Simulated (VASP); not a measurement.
# GdCd in VASP: notebook

Aim: see how the results for GdCd move with the level of theory and the settings. Levels: PBEsol, LDA. Tasks: single point.

All numbers are computed with VASP 6.6.1; they aren't measurements. Logs are shortened: lines on timing, memory, paths and dates and some standing lists are left out, and cuts for length are marked.

## 1. The cell of the first run

Symmetry: Pm-3m, No. 221, cubic system. The conventional cell has a = 3.740 Å, b = 3.740 Å, c = 3.740 Å, α = 90.00°, β = 90.00°, γ = 90.00°. Gd (site symmetry m-3m) has 8 Cd at 3.24 Å and 6 Gd at 3.74 Å within 4.3 Å. Within 4.3 Å of Cd (site symmetry m-3m) lie 8 Gd at 3.24 Å and 6 Cd at 3.74 Å.

## 2. Single point, PBEsol, collinear spin, ferromagnetic start (26.15 Å³/atom)

The input, INCAR:

```
SYSTEM = GdCd
ALGO = Normal
EDIFF = 1E-7
ENCUT = 520
GGA = PS
ISIF = 2
ISMEAR = 0
ISPIN = 2
LASPH = .True.
LCHARG = .False.
LMAXMIX = 6
LORBIT = 11
LREAL = .False.
LWAVE = .False.
MAGMOM = 7.85 0
NBANDS = 26
NELM = 150
PREC = Accurate
SIGMA = 0.05
```

The input, KPOINTS:

```
k-points
0
Gamma
  8 8 8
  0 0 0
```

The input, POSCAR:

```
GdCd
1.0
    3.7398639919      0.0000000000      0.0000000000
    0.0000000000      3.7398639919      0.0000000000
    0.0000000000      0.0000000000      3.7398639919
Gd Cd
1 1
Direct
    0.0000000000      0.0000000000      0.0000000000
    0.5000000000      0.5000000000      0.5000000000
```

Potentials or basis: VASP PAW PBE potentials, release 64 (Gd, Cd).

The run is started by

```console
$ cat potpaw_PBE.64/Gd/POTCAR potpaw_PBE.64/Cd/POTCAR > POTCAR
$ mpirun -np 1 vasp_std > vasp.out
```

OUTCAR:

```text
SYSTEM = GdCd
   EDIFF = 1E-7
   ENCUT = 520
   GGA = PS
   ISIF = 2
   ISMEAR = 0
   ISPIN = 2
   LASPH = .True.
   LORBIT = 11
   LREAL = .False.
   NELM = 150
   PREC = Accurate

 ion  position               nearest neighbor table
   1  0.000  0.000  0.000-   2 3.24   2 3.24   2 3.24   2 3.24   2 3.24   2 3.24   2 3.24   2 3.24

   2  0.500  0.500  0.500-   1 3.24   1 3.24   1 3.24   1 3.24   1 3.24   1 3.24   1 3.24   1 3.24

  LATTYP: Found a simple cubic cell.
 ALAT       =     3.7398639919

  Lattice vectors:

 A1 = (   3.7398639919,   0.0000000000,   0.0000000000)
 A2 = (   0.0000000000,   3.7398639919,   0.0000000000)
 A3 = (   0.0000000000,   0.0000000000,   3.7398639919)

Analysis of symmetry for initial positions (statically):
=====================================================================
 Subroutine PRICEL returns:
 Original cell was already a primitive cell.

 Routine SETGRP: Setting up the symmetry group for a
 simple cubic supercell.

 Subroutine GETGRP returns: Found 48 space group operations
 (whereof 48 operations were pure point group operations)
 out of a pool of 48 trial point group operations.

The static configuration has the point symmetry O_h .

Analysis of symmetry for dynamics (positions and initial velocities):
=====================================================================
 Subroutine PRICEL returns:
 Original cell was already a primitive cell.

 Routine SETGRP: Setting up the symmetry group for a
 simple cubic supercell.

 Subroutine GETGRP returns: Found 48 space group operations
 (whereof 48 operations were pure point group operations)
 out of a pool of 48 trial point group operations.

The dynamic configuration has the point symmetry O_h .

Analysis of structural, dynamic, and magnetic symmetry:
=====================================================================
 Subroutine PRICEL returns:
 Original cell was already a primitive cell.

 Routine SETGRP: Setting up the symmetry group for a
 simple cubic supercell.

 Subroutine GETGRP returns: Found 48 space group operations
 (whereof 48 operations were pure point group operations)
 out of a pool of 48 trial point group operations.

The overall configuration has the point symmetry O_h .

 Subroutine INISYM returns: Found 48 space group operations
 (whereof 48 operations are pure point group operations),
 and found     1 'primitive' translations

----------------------------------------------------------------------------------------

                                     Primitive cell

  volume of cell :      52.3079

  direct lattice vectors                    reciprocal lattice vectors
     3.739863992  0.000000000  0.000000000     0.267389403  0.000000000  0.000000000
     0.000000000  3.739863992  0.000000000     0.000000000  0.267389403  0.000000000
     0.000000000  0.000000000  3.739863992     0.000000000  0.000000000  0.267389403

  length of vectors
     3.739863992  3.739863992  3.739863992     0.267389403  0.267389403  0.267389403

  position of ions in fractional coordinates (direct lattice)
     0.000000000  0.000000000  0.000000000
     0.500000000  0.500000000  0.500000000

  ion indices of the primitive-cell ions
   primitive index   ion index
                 1           1
                 2           2

----------------------------------------------------------------------------------------

 KPOINTS: k-points

Automatic generation of k-mesh.
 Grid dimensions read from file:
 generate k-points for:    8    8    8

 Generating k-lattice:

  Cartesian coordinates                     Fractional coordinates (reciprocal lattice)
     0.033423675  0.000000000  0.000000000     0.125000000  0.000000000  0.000000000
     0.000000000  0.033423675  0.000000000     0.000000000  0.125000000  0.000000000
     0.000000000  0.000000000  0.033423675     0.000000000  0.000000000  0.125000000

  Length of vectors
     0.033423675  0.033423675  0.033423675

  Shift w.r.t. Gamma in fractional coordinates (k-lattice)
     0.000000000  0.000000000  0.000000000

[... 54 lines left out ...]

 k-point    24 :       0.5000    0.3750    0.1250
  band No.  band energies     occupation
      1     -42.3280      1.00000
      2     -19.8839      1.00000
      3     -19.8396      1.00000
      4     -19.6311      1.00000
      5      -5.7480      1.00000
      6      -5.6116      1.00000
[... 18 lines left out ...]
     25       9.5353      0.00000
     26      11.6428      0.00000

 [... further k-points ...]

 spin component 2

 k-point     1 :       0.0000    0.0000    0.0000
  band No.  band energies     occupation
      1     -39.1806      1.00000
      2     -17.3085      1.00000
      3     -17.3085      1.00000
      4     -17.3085      1.00000
      5      -5.7489      1.00000
      6      -5.7489      1.00000
[... 18 lines left out ...]
     25       8.0812      0.00000
     26      12.1290      0.00000

 k-point     2 :       0.1250    0.0000    0.0000
  band No.  band energies     occupation
      1     -39.1781      1.00000
      2     -17.3641      1.00000
      3     -17.3046      1.00000
      4     -17.3046      1.00000
      5      -5.7400      1.00000
      6      -5.7041      1.00000
[... 18 lines left out ...]
     25       9.4126      0.00000
     26      12.9087      0.00000

 k-point     3 :       0.2500    0.0000    0.0000
  band No.  band energies     occupation
      1     -39.1721      1.00000
      2     -17.4950      1.00000
      3     -17.2951      1.00000
      4     -17.2951      1.00000
      5      -5.7185      1.00000
      6      -5.5962      1.00000
[... 572 lines left out ...]
 k-point    23 :       0.3750    0.3750    0.1250
  band No.  band energies     occupation
      1     -39.1495      1.00000
      2     -17.5696      1.00000
      3     -17.5611      1.00000
      4     -17.3042      1.00000
      5      -5.6946      1.00000
      6      -5.5900      1.00000
[... 18 lines left out ...]
     25      10.6769      0.00000
     26      12.4344      0.00000

 k-point    24 :       0.5000    0.3750    0.1250
  band No.  band energies     occupation
      1     -39.1470      1.00000
      2     -17.6124      1.00000
      3     -17.5571      1.00000
      4     -17.2987      1.00000
      5      -5.7169      1.00000
      6      -5.5932      1.00000
[... 18 lines left out ...]
     25      10.6116      0.00000
     26      12.3781      0.00000

 [... further k-points ...]

------------------------ aborting loop because EDIFF is reached ----------------------------------------

  FORCE on cell =-STRESS in cart. coord.  units (eV):
  Direction    XX          YY          ZZ          XY          YZ          ZX
  --------------------------------------------------------------------------------------
  -------------------------------------------------------------------------------------
  Total       -0.3430385     -0.3430385     -0.3430385      0.0000000      0.0000000      0.0000000
  in kB      -10.5071756    -10.5071756    -10.5071756      0.0000000      0.0000000      0.0000000
  external PRESSURE =     -10.5071756 kB  Pullay stress =       0.0000000 kB

 VOLUME and BASIS-vectors are now :
 -----------------------------------------------------------------------------
  energy-cutoff  :      520.00
  volume of cell :       52.31
      direct lattice vectors                 reciprocal lattice vectors
     3.739863992  0.000000000  0.000000000     0.267389403  0.000000000  0.000000000
     0.000000000  3.739863992  0.000000000     0.000000000  0.267389403  0.000000000
     0.000000000  0.000000000  3.739863992     0.000000000  0.000000000  0.267389403

 POSITION                                       TOTAL-FORCE (eV/Angst)
 -----------------------------------------------------------------------------------
      0.00000      0.00000      0.00000         0.000000      0.000000      0.000000
      1.86993      1.86993      1.86993         0.000000      0.000000      0.000000
 -----------------------------------------------------------------------------------
    total drift:                               -0.000000      0.000000      0.000000

  FREE ENERGIE OF THE ION-ELECTRON SYSTEM (eV)
  ---------------------------------------------------
  free  energy   TOTEN  =       -13.9484666436 eV

  energy  without entropy=      -13.9461863912  energy(sigma->0) =      -13.94732652

 total charge

# of ion       s       p       d       f       tot
--------------------------------------------------
    1        2.045   5.574   0.532   7.015  15.167
    2        0.606   0.351   9.433   0.000  10.390
--------------------------------------------------
tot          2.651   5.926   9.965   7.015  25.557

 magnetization (x)

# of ion       s       p       d       f       tot
--------------------------------------------------
    1        0.001  -0.059   0.184   6.783   6.909
    2       -0.022   0.019   0.011   0.000   0.008
--------------------------------------------------
tot         -0.021  -0.040   0.195   6.783   6.917
```

Wall time 6.2 min (1 thread of Intel Xeon 8259CL, shared host); peak memory 0.24 GiB.

Results:

```yaml
Free_energy: -13.9485 eV
Pressure: -1.1 GPa
Net_moment: 7.44 μB per cell
Site_moments: Gd +6.91; Cd +0.01 μB
Valence_electrons_inside_the_program's_atomic_spheres: Gd 15.17; Cd 10.39
```

Caveat: the PAW data sets were made with another functional, which shifts forces and pressure a little; spin-orbit coupling is left out, which moves the levels of the heavy elements; semilocal functionals describe open f shells poorly, which spoils levels, moments and volumes. The state reached can hang on the start; a lower one may exist.

## 3. Single point, PBEsol, collinear spin, ferromagnetic start (26.67 Å³/atom)

This run uses another cell than the first one, of 26.67 Å³/atom.

The input, INCAR:

```
  PREC = Accurate
  ENCUT = 520
  EDIFF = 1E-6
  ISMEAR = 0
  SIGMA = 0.05
  LREAL = False
  LASPH = True
  NELM = 150
  ALGO = Normal
  ISIF = 2
  LWAVE = False
  LCHARG = False
  ISPIN = 2
  MAGMOM = 7.85 0
  LORBIT = 11
  LMAXMIX = 6
  GGA = PS
  NBANDS = 26
```

The input, KPOINTS:

```
regular mesh
0
Gamma
  8 8 8
```

The input, POSCAR:

```
GdCd
1.0
    3.7641495035      0.0000000000      0.0000000000
    0.0000000000      3.7641495035      0.0000000000
    0.0000000000      0.0000000000      3.7641495035
Gd Cd
1 1
Direct
    0.0000000000      0.0000000000      0.0000000000
    0.5000000000      0.5000000000      0.5000000000
```

Potentials or basis: VASP PAW PBE potentials, release 64 (Gd, Cd).

The run is started by

```console
$ cat potpaw_PBE.64/Gd/POTCAR potpaw_PBE.64/Cd/POTCAR > POTCAR
$ mpirun -np 1 vasp_std > vasp.out
```

It took 5.7 min on 1 thread of Intel Xeon 8259CL, shared host; peak memory 0.24 GiB.

Results (log left out):

```
Free energy                                           : -13.9389 eV
Pressure                                              : -2.2 GPa
Net moment                                            : 7.43 μB per cell
Site moments                                          : Gd +6.90; Cd +0.01 μB
Valence electrons inside the program's atomic spheres : Gd 15.16; Cd 10.38
```

Levels at points of the mesh, in eV from the Fermi level:
Spin up:
| k point | band 15 | band 16 | band 17 | band 18 | band 19 | band 20 | band 21 | band 22 | band 23 | band 24 |
| --- | --- | --- | --- | --- | --- | --- | --- | --- | --- | --- |
| (0.00, 0.00, 0.00) | -4.72 | -4.72 | -4.70 | -0.23 | -0.23 | 3.80 | 3.80 | 3.80 | 4.63 | 4.63 |
| (0.50, 0.00, 0.00) | -4.68 | -4.68 | -3.70 | -3.50 | -0.07 | 1.09 | 1.09 | 3.76 | 4.92 | 7.99 |
| (0.50, 0.50, 0.00) | -4.68 | -4.67 | -3.66 | -0.15 | -0.15 | -0.11 | 2.53 | 2.53 | 4.95 | 6.25 |
| (0.50, 0.50, 0.50) | -4.68 | -4.68 | -1.87 | -1.87 | -1.87 | 0.08 | 4.95 | 4.95 | 4.95 | 5.09 |
Spin down:
```tsv
k point	band 8	band 9	band 10	band 11	band 12	band 13	band 14	band 15
(0.00, 0.00, 0.00)	-8.35	-8.35	-6.45	0.47	0.47	0.47	0.47	0.47
(0.50, 0.00, 0.00)	-8.33	-8.31	-3.48	-2.94	0.42	0.47	0.51	0.51
(0.50, 0.50, 0.00)	-8.46	-8.13	-3.41	-0.06	-0.06	0.45	0.48	0.48
(0.50, 0.50, 0.50)	-8.12	-8.12	-1.42	-1.42	-1.42	-0.70	0.50	0.50
```

Caveat: the PAW data sets were made with another functional, which shifts forces and pressure a little; spin-orbit coupling is left out, which moves the levels of the heavy elements; semilocal functionals describe open f shells poorly, which spoils levels, moments and volumes. The state reached can hang on the start; a lower one may exist.

## 4. Single point, PBEsol, collinear spin, ferromagnetic start (atom 1 (Gd) moved 0.05 Å along z)

The input, INCAR:

```
  ALGO = Normal
  EDIFF = 1E-6
  ENCUT = 520
  GGA = PS
  ISIF = 2
  ISMEAR = 0
  ISPIN = 2
  LASPH = T
  LCHARG = F
  LMAXMIX = 6
  LORBIT = 11
  LREAL = F
  LWAVE = F
  MAGMOM = 7.85 0
  NBANDS = 26
  NELM = 150
  PREC = Accurate
  SIGMA = 0.05
```

The input, KPOINTS:

```
k-points
0
Gamma
  8 8 8
```

The input, POSCAR:

```
GdCd
1.0
    3.7152589112      0.0000000000      0.0000000000
    0.0000000000      3.7152589112      0.0000000000
    0.0000000000      0.0000000000      3.7152589112
Gd Cd
1 1
Direct
    0.0000000000      0.0000000000      0.0134580123
    0.5000000000      0.5000000000      0.5000000000
```

The run is started by

```console
$ cat potpaw_PBE.64/Gd/POTCAR potpaw_PBE.64/Cd/POTCAR > POTCAR
$ mpirun -np 1 vasp_std > vasp.out
```

It took 10 min on 1 thread of Intel Xeon 8259CL, shared host; peak memory 0.31 GiB.

It converged, with:

```yaml
Free_energy: -13.9476 eV
Pressure: 0.1 GPa
Largest_force: 0.149 eV/Å
Net_moment: 7.44 μB per cell
Site_moments: Gd +6.92; Cd +0.01 μB
Valence_electrons_inside_the_program's_atomic_spheres: Gd 15.18; Cd 10.40
```

Forces in eV/Å, atoms in the order of the input:
```
Gd   0.000  0.000 -0.149
Cd   0.000  0.000  0.149
```

Levels at points of the mesh, in eV from the Fermi level:
Spin up:
| k point | band 16 | band 17 | band 18 | band 19 | band 20 | band 21 | band 22 | band 23 |
| --- | --- | --- | --- | --- | --- | --- | --- | --- |
| (0.00, 0.00, 0.00) | -4.67 | -4.64 | -0.25 | -0.25 | 3.96 | 3.96 | 3.96 | 4.81 |
| (0.50, 0.00, 0.00) | -4.62 | -3.69 | -3.58 | -0.11 | 1.11 | 1.12 | 3.92 | 5.14 |
| (0.00, 0.00, 0.50) | -4.62 | -3.72 | -3.55 | -0.11 | 1.11 | 1.11 | 3.91 | 5.15 |
| (0.50, 0.50, 0.00) | -4.62 | -3.74 | -0.10 | -0.10 | -0.08 | 2.63 | 2.63 | 5.17 |
| (0.00, 0.50, 0.50) | -4.62 | -3.74 | -0.17 | -0.10 | -0.01 | 2.63 | 2.63 | 5.17 |
| (0.50, 0.50, 0.50) | -4.62 | -1.98 | -1.97 | -1.97 | 0.22 | 5.20 | 5.20 | 5.20 |
Spin down:
```tsv
k point	band 7	band 8	band 9	band 10	band 11	band 12	band 13	band 14	band 15	band 16
(0.00, 0.00, 0.00)	-8.40	-8.39	-8.39	-6.59	0.53	0.53	0.53	0.53	0.53	0.53
(0.50, 0.00, 0.00)	-8.44	-8.37	-8.35	-3.47	-3.00	0.48	0.53	0.58	0.58	0.63
(0.00, 0.00, 0.50)	-8.44	-8.37	-8.35	-3.48	-2.99	0.48	0.53	0.58	0.58	0.63
(0.50, 0.50, 0.00)	-8.52	-8.52	-8.16	-3.48	-0.03	-0.03	0.51	0.55	0.55	0.66
(0.00, 0.50, 0.50)	-8.52	-8.52	-8.16	-3.48	-0.03	-0.03	0.51	0.55	0.55	0.66
(0.50, 0.50, 0.50)	-8.51	-8.15	-8.15	-1.53	-1.52	-1.52	-0.65	0.56	0.56	0.56
```

Caveat: the cell differs from its parent crystal (atom 1 (Gd) moved 0.05 Å along z); the PAW data sets were made with another functional, which shifts forces and pressure a little; spin-orbit coupling is left out, which moves the levels of the heavy elements; semilocal functionals describe open f shells poorly, which spoils levels, moments and volumes.

## 5. Single point, LDA, collinear spin, ferromagnetic start

This run uses another cell than the first one, of 25.64 Å³/atom.

The input, INCAR:

```
ALGO = Normal
EDIFF = 1E-6
ENCUT = 520
GGA = CA
ISIF = 2
ISMEAR = 0
ISPIN = 2
LASPH = T
LCHARG = F
LMAXMIX = 6
LORBIT = 11
LREAL = F
LWAVE = F
MAGMOM = 7 0
NBANDS = 26
NELM = 150
PREC = Accurate
SIGMA = 0.05
```

The input, KPOINTS:

```
k-points
0
Gamma
  12 12 12
```

POSCAR, as its differences from that of step 4:

```diff
@@ -8,3 +8,3 @@
 Direct
-    0.0000000000      0.0000000000      0.0134580123
+    0.0000000000      0.0000000000      0.0000000000
     0.5000000000      0.5000000000      0.5000000000
```

The run is started by

```console
$ cat potpaw_PBE.64/Gd/POTCAR potpaw_PBE.64/Cd/POTCAR > POTCAR
$ mpirun -np 1 vasp_std > vasp.out
```

Wall time 9.1 min (1 thread of Intel Xeon 8259CL, shared host); peak memory 0.31 GiB.

The run converged. Its results:

```yaml
Free_energy: -13.9545 eV
Pressure: -2.2 GPa
Net_moment: 7.33 μB per cell
Site_moments: Gd +6.85; Cd +0.01 μB
Valence_electrons_inside_the_program's_atomic_spheres: Gd 15.19; Cd 10.42
```

Levels at points of the mesh, in eV from the Fermi level:
Spin up:
```
           k point  band 16  band 17  band 18  band 19  band 20  band 21  band 22  band 23
(0.00, 0.00, 0.00)    -4.40    -4.38    -0.19    -0.19     3.95     3.95     3.95     4.78
(0.50, 0.00, 0.00)    -4.35    -3.69    -3.53    -0.05     1.08     1.08     3.90     5.16
(0.50, 0.50, 0.00)    -4.34    -3.81    -0.05    -0.05     0.00     2.63     2.63     5.19
(0.50, 0.50, 0.50)    -4.35    -1.99    -1.99    -1.99     0.08     5.34     5.34     5.36
```
Spin down:
```
           k point  band 7  band 8  band 9  band 10  band 11  band 12  band 13  band 14  band 15  band 16
(0.00, 0.00, 0.00)   -8.44   -8.44   -8.44    -6.65     0.36     0.36     0.36     0.37     0.37     0.37
(0.50, 0.00, 0.00)   -8.48   -8.41   -8.40    -3.53    -3.08     0.32     0.36     0.41     0.41     0.46
(0.50, 0.50, 0.00)   -8.57   -8.57   -8.20    -3.56    -0.11    -0.11     0.35     0.37     0.37     0.49
(0.50, 0.50, 0.50)   -8.55   -8.19   -8.19    -1.58    -1.58    -1.58    -0.79     0.39     0.39     0.39
```

Caveat: the PAW data sets were made with another functional, which shifts forces and pressure a little; spin-orbit coupling is left out, which moves the levels of the heavy elements; semilocal functionals describe open f shells poorly, which spoils levels, moments and volumes.

## 6. Overview

| level | cell | k mesh | gap on the mesh (eV) | pressure (GPa) | moment (μB) |
| --- | --- | --- | --- | --- | --- |
| PBEsol | a = 3.740 Å, 2 atoms, atomic positions A | 8 × 8 × 8 | none | -1.1 | 7.44 |
| PBEsol | a = 3.764 Å, 2 atoms, atomic positions A | 8 × 8 × 8 | none | -2.2 | 7.43 |
| PBEsol | a = 3.715 Å, 2 atoms, atomic positions B | 8 × 8 × 8 | none | 0.1 | 7.44 |
| LDA | a = 3.715 Å, 2 atoms, atomic positions A | 12 × 12 × 12 | none | -2.2 | 7.33 |

Alike in all rows: task single point; potentials or basis VASP PAW PBE potentials, release 64 (Gd, Cd); spin collinear, ferromagnetic start; cutoff (eV) 520; smearing gaussian 0.05 eV.

Caveats: the PAW data sets were made with another functional, which shifts forces and pressure a little; spin-orbit coupling is left out, which moves the levels of the heavy elements; semilocal functionals describe open f shells poorly, which spoils levels, moments and volumes.

Total energies depend on the potentials used, so only differences within one code and one set of settings carry meaning.
